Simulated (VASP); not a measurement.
These are r2SCAN meta-GGA, VASP's PBE PAW potentials (set 64) (plane waves; VASP) values and carry that method's errors.

The input files of a VASP run:

### INCAR
```
# general
SYSTEM  = Pb
PREC    = Accurate
ENCUT   = 400   # plane-wave cut-off (eV)
LREAL   = F   # projection in real space or not
LASPH   = T

# electronic loop
EDIFF   = 1E-6   # SCF stop (eV)
NELM    = 100
ALGO    = Normal   # blocked Davidson
LMAXMIX = 4   # l cut-off of mixed one-centre charges
LMIXTAU = T

# smearing
ISMEAR  = 1
SIGMA   = 0.1   # width (eV)

# functional
METAGGA = R2SCAN

# ions
IBRION  = 2
NSW     = 60   # most ionic steps
ISIF    = 3
EDIFFG  = -0.01   # ionic stop

# output
LWAVE   = F
LCHARG  = F
```

**POSCAR**
```
Pb
1
   -0.0000000000     2.4936449571     2.4936449571
    2.4936449571     0.0000000000     2.4936449571
    2.4936449571     2.4936449571    -0.0000000000
Pb
1
Direct
  0.0000000000   0.0000000000   0.0000000000
```

**KPOINTS**
```
Automatic mesh
0
Gamma
11 11 11
0 0 0
```

POTCAR, in this order: Pb_d (PBE.64 set). Program: vasp_std.

Unless said otherwise, spin-orbit coupling is left out, though it shifts the bands of the heavy elements here.

Question: Predict the energy per atom (σ→0), band gap (on the k-mesh).

Answer: 
```
Item                                                         Value
------------------------  ----------------------------------------
energy per atom (σ→0)                              -56.284 eV/atom
band gap (on the k-mesh)  none (metal, semimetal or under 0.01 eV)
```

OSZICAR:
```
...
DAV:   1    -0.562848111039E+02   -0.86017E-03   -0.25973E-02  1481   0.365E+00    0.152E-01
DAV:   2    -0.562840377381E+02    0.77337E-03   -0.14525E-03  1454   0.842E-01    0.561E-02
DAV:   3    -0.562839577713E+02    0.79967E-04   -0.45569E-04  1646   0.443E-01    0.409E-03
DAV:   4    -0.562839772983E+02   -0.19527E-04   -0.86907E-06  1244   0.372E-02    0.330E-03
DAV:   5    -0.562839718638E+02    0.54345E-05   -0.53103E-06  1235   0.272E-02    0.155E-03
DAV:   6    -0.562839779679E+02   -0.61041E-05   -0.47828E-06  1280   0.223E-02    0.102E-03
DAV:   7    -0.562839788210E+02   -0.85315E-06   -0.13495E-07   709   0.449E-03
   3 F= -.56283979E+02 E0= -.56283995E+02  d E =-.477647E-05
```

The compound is Pb in the fcc structure. This run relaxes it. Symmetry was kept, so distortions that lower it aren't found. The start is the result of an earlier pass.
